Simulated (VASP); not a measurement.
All values below come from PBE GGA, VASP's PBE PAW potentials (set 64) (plane waves; VASP).

VASP input:

**POSCAR**
```
GaFe3
1
    0.0000000000     2.8915950000     2.8915950000
    2.8915950000     0.0000000000     2.8915950000
    2.8915950000     2.8915950000     0.0000000000
Ga Fe
1 3
Direct
  0.0000000000   0.0000000000   0.0000000000
  0.5000000000   0.5000000000   0.5000000000
  0.7500000000   0.7500000000   0.7500000000
  0.2500000000   0.2500000000   0.2500000000
```

### KPOINTS
```
Automatic mesh
0
Gamma
8 8 8
0 0 0
```

### INCAR
```
LASPH=.True.
ISPIN=2   # spin-polarised
LORBIT=10
ISIF=2   # forces and stress, cell fixed
LWAVE=.False.
GGA=PE   # PBE
LMAXMIX=4
SIGMA=0.1   # width (eV)
ALGO=Normal
EDIFF=1E-6
ENCUT=520   # plane-wave cut-off (eV)
SYSTEM=GaFe3
NELM=100
LCHARG=.False.
LREAL=.False.   # projection in real space or not
ISMEAR=1
PREC=Accurate
```

POTCAR, in this order: Ga Fe (PBE.64 set). Program: vasp_std. The INCAR's line for the spin-polarised start is left out here.

Output of the run:

### OSZICAR
```
       N       E                     dE             d eps       ncg     rms          rms(c)
DAV:   1     0.175132513751E+03    0.17513E+03   -0.12198E+04  2320   0.162E+03
DAV:   2    -0.213260596492E+02   -0.19646E+03   -0.18779E+03  2324   0.330E+02
DAV:   3    -0.310115889871E+02   -0.96855E+01   -0.83781E+01  2800   0.927E+01
DAV:   4    -0.313952015746E+02   -0.38361E+00   -0.36799E+00  2620   0.188E+01
DAV:   5    -0.314016819625E+02   -0.64804E-02   -0.64709E-02  2720   0.181E+00    0.190E+01
DAV:   6    -0.297563358274E+02    0.16453E+01   -0.46442E+01  2876   0.104E+02    0.189E+01
DAV:   7    -0.306417997820E+02   -0.88546E+00   -0.13723E+01  3216   0.967E+01    0.269E+01
DAV:   8    -0.281094961912E+02    0.25323E+01   -0.12098E+01  3220   0.553E+01    0.686E+00
DAV:   9    -0.280812128699E+02    0.28283E-01   -0.57001E-01  3040   0.120E+01    0.359E+00
DAV:  10    -0.280621036513E+02    0.19109E-01   -0.12639E-01  3324   0.439E+00    0.119E+00
DAV:  11    -0.280595050549E+02    0.25986E-02   -0.18490E-02  3336   0.160E+00    0.486E-01
DAV:  12    -0.280601900992E+02   -0.68504E-03   -0.23131E-03  3092   0.105E+00    0.274E-01
DAV:  13    -0.280602752073E+02   -0.85108E-04   -0.50890E-04  3180   0.401E-01    0.126E-01
DAV:  14    -0.280602678504E+02    0.73569E-05   -0.10300E-04  3624   0.164E-01    0.415E-02
DAV:  15    -0.280602695898E+02   -0.17394E-05   -0.17690E-05  2944   0.583E-02    0.126E-02
DAV:  16    -0.280602688091E+02    0.78076E-06   -0.19950E-06  1516   0.262E-02
   1 F= -.28060269E+02 E0= -.28060513E+02  d E =0.732040E-03  mag=     6.1719
```

**OUTCAR**
```
------------------------ aborting loop because EDIFF is reached ----------------------------------------
  FORCE on cell =-STRESS in cart. coord.  units (eV):
  Direction    XX          YY          ZZ          XY          YZ          ZX
  --------------------------------------------------------------------------------------
  Total       -0.7436456     -0.7436456     -0.7436456     -0.0000000     -0.0000000      0.0000000
  in kB      -24.6396306    -24.6396306    -24.6396306     -0.0000000     -0.0000000      0.0000000
  external PRESSURE =     -24.6396306 kB  Pullay stress =       0.0000000 kB
  volume of cell :       48.36
      direct lattice vectors                 reciprocal lattice vectors
     0.000000000  2.891595000  2.891595000    -0.172914948  0.172914948  0.172914948
     2.891595000  0.000000000  2.891595000     0.172914948 -0.172914948  0.172914948
     2.891595000  2.891595000  0.000000000     0.172914948  0.172914948 -0.172914948
 POSITION                                       TOTAL-FORCE (eV/Angst)
 -----------------------------------------------------------------------------------
      0.00000      0.00000      0.00000        -0.000000     -0.000000      0.000000
      2.89160      2.89160      2.89160        -0.000000     -0.000000      0.000000
      4.33739      4.33739      4.33739         0.000000      0.000000      0.000000
      1.44580      1.44580      1.44580        -0.000000     -0.000000     -0.000000
 -----------------------------------------------------------------------------------
    total drift:                                0.000000     -0.000000      0.000000
  FREE ENERGIE OF THE ION-ELECTRON SYSTEM (eV)
  ---------------------------------------------------
  free  energy   TOTEN  =       -28.0602688091 eV

  energy  without entropy=      -28.0610008492  energy(sigma->0) =      -28.06051282

 total charge

# of ion       s       p       d       tot
------------------------------------------
    1        1.098   1.398   0.203   2.700
    2        0.460   0.487   6.234   7.181
    3        0.414   0.489   6.322   7.225
    4        0.414   0.489   6.322   7.225
--------------------------------------------------
tot          2.386   2.863  19.082  24.331

 magnetization (x)

# of ion       s       p       d       tot
------------------------------------------
    1       -0.017  -0.133  -0.005  -0.155
    2       -0.012  -0.041   2.442   2.389
    3       -0.005  -0.036   2.012   1.971
    4       -0.005  -0.036   2.012   1.971
--------------------------------------------------
tot         -0.039  -0.247   6.462   6.176
```
(Selected blocks of OUTCAR.)

The run has a spin-polarised start.

The structure comes from a computed database's GaFe3 entry (Fm-3m); how it stands against other phases isn't given here. The cell was not relaxed at this level. The run is one of a series of settings (ENCUT = 520, POTCAR Ga Fe (PBE.64 set) against the base run), some of them coarse on purpose.
